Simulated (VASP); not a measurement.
# BeSb with vdW-DF-cx: from relaxation to properties, part 3 of 4

What structure does BeSb take at this level, and what are its properties? The cell is invented: it takes the structure of COD entry 9008631, EuN (space group 225 there), with all of its atoms replaced by other elements, volume scaled by an estimate. It may not be a known or stable phase.

VASP 6.6.1, plane waves and PAW; the level of theory is named at each step.

Still holding for the runs below: This run has no spin polarisation. Its electron count is odd, so without a moment it is a metal by construction. Spin-orbit coupling is off here; with elements this heavy it splits and shifts levels by tenths of an eV or more.

So far. Step 5 (Bands along the symmetry lines (vdW-DF-cx)): There is no gap at this level. Step 6 (Total and projected DOS (vdW-DF-cx)): The finer mesh and the other smearing move the Fermi level by +0.11 eV from the 7×7×7 run, one measure of the sampling error in the zero of the bands above. Of the states within 0.3 eV of the Fermi level, the largest shares in the PAW spheres are Sb p 31 % and Be p 13 %. The relaxed cell has a = 5.231 Å (conventional setting).

## (7) Independent-particle dielectric function (vdW-DF-cx)

Level of this step: vdW-DF-cx; plane waves and PAW (Sb, Be); invented cell (VASP).

LOPTICS sums transitions from filled to empty bands. NBANDS is raised for it.

INCAR reads:

```
SYSTEM = BeSb
PREC = Accurate
ENCUT = 400
EDIFF = 1E-06
NELM = 100
ISMEAR = -1
SIGMA = 0.05
LREAL = .FALSE.
ALGO = Normal
GGA = CX
AGGAC = 0
LUSE_VDW = .TRUE.
LASPH = .TRUE.
LORBIT = 11
LWAVE = .FALSE.
LCHARG = .FALSE.
LOPTICS = .TRUE.
NEDOS = 1500
CSHIFT = 0.1
NBANDS = 19
```

POSCAR reads:

```
BeSb
1.0
    0.0000000000      2.6157394741      2.6157394741
    2.6157394741      0.0000000000      2.6157394741
    2.6157394741      2.6157394741      0.0000000000
Sb Be
1 1
Direct
    0.5000000000      0.5000000000      0.5000000000
    0.0000000000      0.0000000000      0.0000000000
```

KPOINTS reads:

```
Automatic mesh
0
Gamma
11 11 11
0 0 0
```

Potentials, in the order of the species: Sb and Be (PBE family, release 64).

On the command line:

```bash
mpirun -np 1 vasp_std
```

The program printed:

```text
[... set-up lines as in an earlier step ...]
 entering main loop
       N       E                     dE             d eps       ncg     rms          rms(c)
DAV:   1     0.126955418340E+02    0.12696E+02   -0.21109E+03  2128   0.224E+02
DAV:   2    -0.447562324471E+01   -0.17171E+02   -0.16618E+02  2689   0.556E+01
DAV:   3    -0.502534329963E+01   -0.54972E+00   -0.54573E+00  2628   0.861E+00
DAV:   4    -0.502848206523E+01   -0.31388E-02   -0.31383E-02  2587   0.841E-01
DAV:   5    -0.502850832662E+01   -0.26261E-04   -0.26261E-04  2575   0.774E-02    0.276E+00
DAV:   6    -0.501152378094E+01    0.16985E-01   -0.24386E-02  2420   0.356E-01    0.161E+00
DAV:   7    -0.501007317920E+01    0.14506E-02   -0.19659E-02  2521   0.349E-01    0.233E-01
DAV:   8    -0.501023089803E+01   -0.15772E-03   -0.12536E-03  2430   0.135E-01    0.548E-02
DAV:   9    -0.501025404886E+01   -0.23151E-04   -0.31610E-05  2748   0.224E-02    0.156E-02
DAV:  10    -0.501025815615E+01   -0.41073E-05   -0.51127E-06  2375   0.875E-03    0.148E-03
DAV:  11    -0.501025820456E+01   -0.48411E-07   -0.11225E-07  1552   0.123E-03
   1 F= -.50102582E+01 E0= -.50082581E+01  d E =-.400013E-02
 optical routines
 imaginary and real dielectric function
 recalculating local potential from charge density
 direction            1
 direction            2
 direction            3
```

Elapsed: 29 s, on 1 MPI rank of Intel Xeon Platinum 8488C (Sapphire Rapids), shared host; peak memory 0.28 GiB.

From OUTCAR (step 7):

```text
   k-points           NKPTS =     56   k-points in BZ     NKDIM =     56   number of bands    NBANDS=     19

   NELECT =       7.0000    total number of electrons

 E-fermi :   7.6732

 k-point     1 :       0.0000    0.0000    0.0000
  band No.  band energies     occupation
      1      -4.7093      2.00000
      2       8.8282      0.00000
      3       8.8282      0.00000
      4       8.8282      0.00000
      5      13.4687      0.00000
      6      15.1830      0.00000
    ...

  Total        0.0584558      0.0584558      0.0584558      0.0000000      0.0000000     -0.0000000
  in kB        2.6165242      2.6165242      2.6165242      0.0000000      0.0000000     -0.0000000
  external PRESSURE =       2.6165242 kB  Pullay stress =       0.0000000 kB

 POSITION                                       TOTAL-FORCE (eV/Angst)
 -----------------------------------------------------------------------------------
      2.61574      2.61574      2.61574         0.000000      0.000000      0.000000
      0.00000      0.00000      0.00000         0.000000      0.000000     -0.000000
 -----------------------------------------------------------------------------------
    total drift:                                0.000000     -0.000000     -0.000000

  FREE ENERGIE OF THE ION-ELECTRON SYSTEM (eV)
  ---------------------------------------------------
  free  energy   TOTEN  =        -5.0102582046 eV

  energy  without entropy=       -5.0062580711  energy(sigma->0) =       -5.00825814

Total vdW correction in eV:      1.0229942

Total vdW correction in eV:      1.0229942

 plasma frequency squared (from intraband transitions) (eV^2)
  --------------------------------------------------------------------------------------
      58.143       0.000       0.000
       0.000      58.143      -0.000
       0.000      -0.000      58.143

[... 7 parts as in an earlier step ...]

[... 9 further parts left out ...]
```

These are independent-particle spectra without excitons or local fields, and fine structure depends on the mesh and on CSHIFT. The intraband (Drude) part is not in this spectrum.

Numbers from this step:

```yaml
scf_cycles: 11
bands: 19
free_energy_toten: -5.010 eV
energy_at_zero_smearing: -5.008 eV
fermi_energy: 7.673 eV
pressure: 0.2617 GPa
```

The imaginary dielectric function, xx has structure finer than the step of the table below, so its rows give means over 1 eV, whole bins alone (the curve runs from 0 to 25.0 eV). Peaks (eV: height): 0.1: 23.1, 0.6: 41.4, 2.6: 46.3, 4.3: 13.3.

Imaginary dielectric function, xx against photon energy; means over each step:

```tsv
photon energy (eV)	imaginary dielectric function, xx
1	16.7
2	13.0
3	22.7
4	9.33
5	3.06
6	3.89
7	3.40
8	1.96
9	1.17
10	1.24
11	0.629
12	0.508
13	0.524
14	0.296
15	0.223
16	0.218
17	0.145
18	0.112
19	0.112
20	0.0696
21	0.0464
22	0.0427
23	0.0307
24	0.0319
```

The real dielectric function, xx by photon energy:

photon energy (eV), real dielectric function, xx and a bar from the least value:
```
        0       65.2 ##############################
        1        1.9 #######
        2       23.9 ###############
        3      -17.0 
        4        1.2 #######
        5       -3.0 #####
        6       -2.7 #####
        7       -3.4 #####
        8       -2.0 #####
        9       -1.3 ######
       10       -1.0 ######
       11       -0.7 ######
       12       -0.4 ######
       13       -0.2 ######
       14       -0.2 ######
       15        0.0 ######
       16        0.2 ######
       17        0.2 ######
       18        0.4 ######
       19        0.4 ######
       20        0.4 ######
       21        0.5 ######
       22        0.6 ######
       23        0.6 ######
       24        0.6 ######
```

## (8) Band structure (TB-mBJ)

This step: TB-mBJ; plane waves and PAW (Sb, Be); invented cell (VASP 6.6.1).

The mesh alone shows little of the dispersion and can miss band extrema, so KPOINTS_OPT adds a path through the symmetry points after the self-consistent cycle. TB-mBJ is a local potential fitted to gaps: it costs far less than a hybrid but gives no energy.

INCAR reads:

```
SYSTEM = BeSb
PREC = Accurate
ENCUT = 400
EDIFF = 1E-06
NELM = 150
ISMEAR = -1
SIGMA = 0.05
LREAL = .FALSE.
ALGO = Normal
METAGGA = MBJ
LASPH = .TRUE.
LORBIT = 11
LWAVE = .FALSE.
LCHARG = .FALSE.
```

POSCAR is that of step 7.

KPOINTS reads:

```
Automatic mesh
0
Gamma
7 7 7
0 0 0
```

KPOINTS_OPT reads:

```
Line mode
16
Line-mode
Reciprocal
  0.00000000   0.00000000   0.00000000 GAMMA
  0.50000000   0.00000000   0.50000000 X

  0.50000000   0.00000000   0.50000000 X
  0.50000000   0.25000000   0.75000000 W

  0.50000000   0.25000000   0.75000000 W
  0.37500000   0.37500000   0.75000000 K

  0.37500000   0.37500000   0.75000000 K
  0.00000000   0.00000000   0.00000000 GAMMA

  0.00000000   0.00000000   0.00000000 GAMMA
  0.50000000   0.50000000   0.50000000 L

  0.50000000   0.50000000   0.50000000 L
  0.62500000   0.25000000   0.62500000 U

  0.62500000   0.25000000   0.62500000 U
  0.50000000   0.25000000   0.75000000 W

  0.50000000   0.25000000   0.75000000 W
  0.50000000   0.50000000   0.50000000 L

  0.50000000   0.50000000   0.50000000 L
  0.37500000   0.37500000   0.75000000 K

  0.62500000   0.25000000   0.62500000 U
  0.50000000   0.00000000   0.50000000 X
```

On the command line:

```bash
mpirun -np 1 vasp_std
```

The program printed:

```text
[banner, memory and clock lines left out]
running    1 mpi-ranks, on    1 nodes
 distrk:  each k-point on    1 cores,    1 groups
 distr:  one band on    1 cores,    1 groups

 POSCAR found type information on POSCAR SbBe
 POSCAR found :  2 types and       2 ions
 [... a notice as in an earlier step ...]

 LDA part: xc-table for (None), standard interpolation
 POSCAR, INCAR and KPOINTS ok, starting setup
 FFT: planning ... GRIDC
 FFT: planning ... GRID_SOFT
 FFT: planning ... GRID
 WAVECAR not read
 entering main loop
       N       E                     dE             d eps       ncg     rms          rms(c)
DAV:   1     0.326640806589E+03    0.32664E+03   -0.24671E+03   280   0.625E+02
DAV:   2     0.308239137833E+03   -0.18402E+02   -0.17849E+02   350   0.898E+01
DAV:   3     0.307938404792E+03   -0.30073E+00   -0.27436E+00   413   0.143E+01
DAV:   4     0.307937250838E+03   -0.11540E-02   -0.11535E-02   378   0.902E-01
DAV:   5     0.307937248325E+03   -0.25136E-05   -0.25133E-05   455   0.363E-02    0.400E+00
DAV:   6     0.308647229641E+03    0.70998E+00   -0.80131E+00   322   0.155E+01    0.131E+00
DAV:   7     0.309103249893E+03    0.45602E+00   -0.62144E-01   322   0.565E+00    0.568E-01
DAV:   8     0.309386326100E+03    0.28308E+00   -0.39169E-02   287   0.165E+00    0.388E-01
DAV:   9     0.309818819372E+03    0.43249E+00   -0.32727E-02   364   0.131E+00    0.353E-01
DAV:  10     0.309860696282E+03    0.41877E-01   -0.41616E-03   315   0.521E-01    0.352E-01
DAV:  11     0.309844709110E+03   -0.15987E-01   -0.37787E-04   399   0.173E-01    0.739E-02
DAV:  12     0.309807735330E+03   -0.36974E-01   -0.32510E-04   336   0.132E-01    0.686E-02
DAV:  13     0.309805223190E+03   -0.25121E-02   -0.11424E-04   322   0.948E-02    0.309E-02
DAV:  14     0.309805211796E+03   -0.11394E-04   -0.25998E-05   364   0.445E-02    0.141E-02
DAV:  15     0.309805316868E+03    0.10507E-03   -0.32302E-06   301   0.154E-02    0.492E-03
DAV:  16     0.309805855425E+03    0.53856E-03   -0.22873E-07   147   0.355E-03    0.344E-03
DAV:  17     0.309806094410E+03    0.23899E-03   -0.60065E-08   140   0.200E-03    0.176E-03
DAV:  18     0.309806197223E+03    0.10281E-03   -0.16711E-08   140   0.133E-03    0.908E-04
DAV:  19     0.309806340615E+03    0.14339E-03   -0.67449E-09   140   0.831E-04    0.306E-04
DAV:  20     0.309806346381E+03    0.57664E-05   -0.19270E-09   140   0.392E-04    0.801E-05
DAV:  21     0.309806357725E+03    0.11344E-04   -0.18912E-10   140   0.166E-04    0.783E-05
DAV:  22     0.309806367567E+03    0.98416E-05   -0.28223E-10   140   0.137E-04    0.126E-05
DAV:  23     0.309806369106E+03    0.15395E-05   -0.40380E-11   140   0.692E-05    0.137E-05
DAV:  24     0.309806367702E+03   -0.14037E-05   -0.28773E-12   140   0.205E-05    0.654E-06
DAV:  25     0.309806367747E+03    0.44526E-07   -0.94973E-13   140   0.928E-06
   1 F= 0.30980637E+03 E0= 0.30981037E+03  d E =-.799746E-02
 Start KPOINTS_OPT (optional k-point list driver)
k-point batch [1-20\160]
       N       E                     dE             ncg
DAV:   1     0.786030831304E+03   -0.17892E+04      280
DAV:   2     0.402334475371E+03   -0.38370E+03      378
DAV:   3     0.393941617328E+03   -0.83929E+01      427
DAV:   4     0.393920715439E+03   -0.20902E-01      441
DAV:   5     0.393920681141E+03   -0.34297E-04      434
DAV:   6     0.393920681135E+03   -0.68602E-08      462
[...]
k-point batch [141-160\160]
       N       E                     dE             ncg
DAV:   1     0.608497470382E+03   -0.41114E+04      280
DAV:   2     0.255438322251E+03   -0.35306E+03      364
DAV:   3     0.248178762844E+03   -0.72596E+01      385
DAV:   4     0.248155256621E+03   -0.23506E-01      455
DAV:   5     0.248155247179E+03   -0.94423E-05      406
DAV:   6     0.248155247167E+03   -0.12111E-07      462
```

Run time: 30 s. Hardware: 1 MPI rank; peak memory 0.14 GiB.

OUTCAR, selected parts (step 8):

```text
   NELECT =       7.0000    total number of electrons

 E-fermi :   7.2626

 k-point     1 :       0.0000    0.0000    0.0000
  band No.  band energies     occupation
      1      -5.0061      2.00000
      2       8.6078      0.00000
      3       8.6078      0.00000
      4       8.6078      0.00000
      5      13.4542      0.00000
      6      14.8230      0.00000
    ...

  Total       20.4494308     20.4494308     20.4494308      0.0000000      0.0000000     -0.0000000
  in kB      915.3313815    915.3313815    915.3313815      0.0000000      0.0000000     -0.0000000
  external PRESSURE =     915.3313815 kB  Pullay stress =       0.0000000 kB

 POSITION                                       TOTAL-FORCE (eV/Angst)
 -----------------------------------------------------------------------------------
      2.61574      2.61574      2.61574        -0.000000     -0.000000     -0.000000
      0.00000      0.00000      0.00000         0.000000      0.000000      0.000000
 -----------------------------------------------------------------------------------
    total drift:                               -0.000000     -0.000000     -0.000000

  FREE ENERGIE OF THE ION-ELECTRON SYSTEM (eV)
  ---------------------------------------------------
  free  energy   TOTEN  =       309.8063677468 eV

  energy  without entropy=      309.8143652019  energy(sigma->0) =      309.81036647

[... 8 parts as in an earlier step ...]

[... 9 further parts left out ...]
```

This functional is a potential without an energy, so its energies, forces and stress mean nothing and are not read.

Numbers from this step:

- SCF cycles: 25
- bands: 7
- irreducible k-points: 20
- Fermi energy: 7.263 eV

The electronic bands at the labelled points (eV, zero at the Fermi level; # counts the bands kept):

```tsv
point	#1	#2	#3	#4	#5
Γ	-12.27	1.35	1.35	1.35	6.19
0.47 of the way	-11.20	-0.87	-0.59	-0.59	2.19
X	-8.39	-5.57	-2.02	-2.02	0.24
0.47 of the way	-8.34	-5.27	-2.82	-2.81	1.76
W	-8.28	-4.27	-4.27	-3.41	4.74
0.47 of the way	-8.37	-4.72	-4.21	-2.50	3.19
K	-8.45	-4.90	-4.34	-1.27	1.71
0.47 of the way	-10.74	-3.10	-1.95	1.96	3.75
Γ	-12.27	1.35	1.35	1.35	6.19
0.53 of the way	-11.24	-3.15	1.26	1.26	4.80
L	-9.64	-6.32	1.54	1.54	3.08
0.53 of the way	-9.18	-5.80	-2.02	-0.14	2.55
U	-8.45	-4.90	-4.34	-1.27	1.71
0.47 of the way	-8.39	-4.76	-4.24	-2.29	2.93
W	-8.28	-4.27	-4.27	-3.41	4.74
0.53 of the way	-9.17	-5.79	-1.81	-0.77	3.97
L	-9.64	-6.32	1.54	1.54	3.08
0.53 of the way	-9.18	-5.80	-2.02	-0.14	2.55
K	-8.45	-4.90	-4.34	-1.27	1.71
jump to U	-8.45	-4.90	-4.34	-1.27	1.71
0.53 of the way	-8.37	-5.42	-2.96	-1.86	0.89
X	-8.39	-5.57	-2.02	-2.02	0.24
```

Of the projections kept (Sb, Be), the largest for each band there; the rest of the weight can lie on other orbitals:

```tsv
point	#1	#2	#3	#4	#5
Γ	Sb 0.83	Sb 0.67	Sb 0.67	Sb 0.67	Sb 0.50
X	Sb 0.95	Sb 0.72	Sb 0.69	Sb 0.69	Be 0.70
W	Sb 0.97	Sb 0.71	Sb 0.71	Be 0.55	Be 0.67
K	Sb 0.96	Sb 0.72	Sb 0.55	Sb 0.71	Be 0.60
Γ	Sb 0.83	Sb 0.67	Sb 0.67	Sb 0.67	Sb 0.50
L	Sb 0.92	Sb 0.56	Sb 1.00	Sb 1.00	Be 0.76
```

The electronic bands as a text plot (rows in eV, shown from -8.0 to 6.4 only):

```
    6.1 |*                      *****
    5.5 | *                          *
    4.9 |  *                   *      *           **
    4.3 |            **       *        *         *  **
    3.7 |                    *          *             **
    3.1 |   *       *  *   **            ***            ***
    2.5 |                 *   *             **  *          *
    1.9 |    *          **   * **             **            **
    1.3 |*    *    *             **********             **    *
    0.7 | **   *  *         *   *  *       *           * **    *
    0.1 |       **         *    *          **         *    *    *
   -0.5 |   *             *    *    *        *       **   * *
   -1.1 |    **          *    **              **             *
   -1.7 |    * **       *    **      *      *       **        ***
   -2.3 |     *  **    *                        *          *    *
   -2.9 |          **       **        *      *   * **          *
   -3.5 |      *    ***    *                      *         *
   -4.1 |            **** ***                 ******         **
   -4.7 |       *   *******            *      **** *         *
   -5.3 |        ***                    *    *      *       * ***
   -5.9 |                                  **        **   **
   -6.5 |                                **            ***
   -7.1 |
   -7.7 |
         Γ       X    W  K        Γ      L     U  W     L   K|U X
```

There is no gap at this level.

(Continued in part 4 of 4.)

[Lines on the potential files, build, host, timing and source positions are cut from VASP's logs without a mark.]

[Logs are printed without paths, hosts, clocks, repeated set-up lines and the standing remarks that a program may print on its own settings, such as how far it seeks lower states.]

[Hosts, paths, dates, database ids (printed as entryN), source tags and the programs' standing remarks are cut or masked in the printed files.]

[A measured line is paired with the nearest computed mode of its activity, which favours agreement.]

[In band tables of VASP the shares of atoms and orbitals are scaled to a sum of 1 inside the atoms' spheres.]
